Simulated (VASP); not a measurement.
Given:

```
NbC
1.0
    3.16968     0.00000     0.00000
    0.00000     3.16968     0.00000
    0.00000     0.00000    32.97271
Nb C
8 8
Cartesian
  0.00000   1.58484   8.64178
  1.58484   0.00000  10.88310
  0.00000   1.58484  13.12439
  1.58484   0.00000  15.36571
  0.00000   1.58484  17.60700
  1.58484   0.00000  19.84832
  0.00000   1.58484  22.08961
  1.58484   0.00000  24.33093
  0.00000   1.58484  10.88310
  1.58484   0.00000   8.64178
  0.00000   1.58484  15.36571
  1.58484   0.00000  13.12439
  0.00000   1.58484  19.84832
  1.58484   0.00000  17.60700
  0.00000   1.58484  24.33093
  1.58484   0.00000  22.08961
```

Computed with PBE GGA, VASP's PBE PAW potentials (set 64) (plane waves; VASP). Settings: PREC = Normal, EDIFF = 1E-5, 450 eV cut-off, 9×9×1 Γ-centred mesh, first-order Methfessel-Paxton smearing of 0.10 eV, potentials Nb_sv C.

Problem. The ions are relaxed. Predict the relaxed structure.

Solution. 
```
NbC
1.0
    3.16968     0.00000     0.00000
    0.00000     3.16968     0.00000
    0.00000     0.00000    32.97271
Nb C
8 8
Direct
  0.00000   0.50000   0.26569
  0.50000   0.00000   0.33037
  0.00000   0.50000   0.39740
  0.50000   0.00000   0.46662
  0.00000   0.50000   0.53338
  0.50000   0.00000   0.60260
  0.00000   0.50000   0.66963
  0.50000   0.00000   0.73431
  0.00000   0.50000   0.32902
  0.50000   0.00000   0.26020
  0.00000   0.50000   0.46546
  0.50000   0.00000   0.39800
  0.00000   0.50000   0.60200
  0.50000   0.00000   0.53454
  0.00000   0.50000   0.73980
  0.50000   0.00000   0.67098
```

Problem. How much energy does the relaxation gain?

Solution. The energy (σ→0) changes by -28.4 meV/atom, in 10 ionic steps.

The cell is a thin slab with vacuum, built from NbC (rock salt): (100) face.
